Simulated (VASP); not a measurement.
Computed with LDA (Ceperley-Alder, Perdew-Zunger), VASP's LDA PAW potentials (set 64) (plane waves; VASP).

Input for VASP

### POSCAR
```
BaTiO3
1
    3.8604140800     0.0000000000     0.0000000000
    0.0000000000     3.8604140800     0.0000000000
    0.0000000000     0.0000000000     3.9225722478
Ba Ti O
1 1 3
Direct
  1.0000000000   0.0000000000   0.0003952610
  0.5000000000   0.5000000000   0.5143751258
  0.5000000000   0.5000000000   0.9775513573
  1.0000000000   0.5000000000   0.4858391279
  0.5000000000   0.0000000000   0.4858391279
```

**KPOINTS**
```
Automatic mesh
0
G
6 6 6
0 0 0
```

### INCAR
```
! general
SYSTEM =BaTiO3
PREC   =Accurate
ENCUT  =520
LREAL  =.FALSE.
LASPH  =.TRUE.

! electronic loop
EDIFF  =1E-7
NELM   =100
ALGO   =Normal
LMAXMIX=4

! smearing
ISMEAR =0
SIGMA  =0.05

! ions
IBRION =2
NSW    =30
ISIF   =4
EDIFFG =-0.01

! output
LWAVE  =.FALSE.
LCHARG =.FALSE.
```

POTCAR, in this order: Ba_sv Ti_sv O (LDA.64 set). Program: vasp_std.

Unless said otherwise, spin-orbit coupling is left out, though it shifts the bands of the heavy elements here.

Q: What does the run give for the energy per atom (σ→0), band gap (on the k-mesh)?

A: 
```
Property                          Result
------------------------  --------------
energy per atom (σ→0)     -8.808 eV/atom
band gap (on the k-mesh)         1.82 eV
```

OSZICAR:
```
...
       N       E                     dE             d eps       ncg     rms          rms(c)
DAV:   1    -0.440385294828E+02    0.21113E-03   -0.45712E-02  2248   0.285E+00    0.482E-02
DAV:   2    -0.440388102003E+02   -0.28072E-03   -0.33250E-03  1992   0.412E-01    0.255E-02
DAV:   3    -0.440388074698E+02    0.27304E-05   -0.94427E-05  2648   0.675E-02    0.146E-02
DAV:   4    -0.440388036367E+02    0.38331E-05   -0.10532E-05  2528   0.334E-02    0.265E-03
DAV:   5    -0.440388037345E+02   -0.97804E-07   -0.18852E-06  2280   0.113E-02    0.193E-03
DAV:   6    -0.440388037026E+02    0.31914E-07   -0.76931E-08  1448   0.336E-03
  12 F= -.44038804E+02 E0= -.44038804E+02  d E =-.630929E-04
```

The compound is BaTiO3, started in the tetragonal perovskite structure. At this fixed, compressed volume it relaxes to an almost cubic cell (a = 3.882 Å, c = 3.880 Å) with the polar shifts nearly gone, and the energy and gap are those of that cell. This cell is one point of a volume scan, at 0.94 of the reference volume. Symmetry was kept, so distortions that lower it aren't found.
